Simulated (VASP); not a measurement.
Wanted: the native input for a VASP 6.6.1 run.

```
Task                   : single point
Functional             : LDA
Potentials or basis    : VASP PAW LDA potentials, release 64 (Tc_pv, S)
Cutoff                 : 520 eV
k mesh                 : 6 × 6 × 6
Occupations            : gaussian, width 0.05 eV
Spin                   : no spin polarisation
Hubbard terms          : Tc d U = 7 eV
Further INCAR settings : ALGO = Fast; EDIFF = 1e-07
```

The structure of TcS2 lies in POSCAR:

```
TcS2
1.0
    1.8329162900      1.0582347200      5.5415962700
   -1.8329162900      1.0582347200      5.5415962700
    0.0000000000     -2.1164694300      5.5415962700
Tc S
1 2
Direct
    0.0000000000      0.0000000000      0.0000000000
    0.2520000000      0.2520000000      0.2520000000
    0.7480000000      0.7480000000      0.7480000000
```

The cell was built by a generator and needn't be a form met in nature.

One way to write it, as run:

INCAR

```
SYSTEM = TcS2
PREC = Accurate ; ENCUT = 520
EDIFF = 1E-7 ; ISMEAR = 0
SIGMA = 0.05 ; LREAL = .FALSE.
LASPH = .TRUE. ; NELM = 100
ALGO = Fast ; ISIF = 2
LWAVE = .FALSE. ; LCHARG = .FALSE.
LMAXMIX = 4 ; LDAU = .TRUE.
LDAUTYPE = 2 ; LDAUL = 2 -1
LDAUU = 7 0 ; LDAUJ = 0 0
LDAUPRINT = 1
```

KPOINTS

```
regular mesh
0
G
  6 6 6
  0 0 0
```

Potentials or basis: VASP PAW LDA potentials, release 64 (Tc_pv, S).

Command:

```console
$ cat potpaw_LDA.64/Tc_pv/POTCAR potpaw_LDA.64/S/POTCAR > POTCAR
$ mpirun -np 1 vasp_std > vasp.out
```

It gave:

* Pressure: -17.7 GPa
* Largest force: 1.389 eV/Å
* Band gap on the k mesh: none (metal or under the smearing width)

Caveat: U without spin polarisation on a metal has little footing; forces of over 1 eV/Å show positions far from the minimum, so gaps and moduli don't describe the material at rest.

Wall time 2.9 min on 1 thread of Intel(R) Xeon(R) Platinum 8375C CPU @ 2.90GHz (Ice Lake) (shared host), peak memory 0.25 GiB.
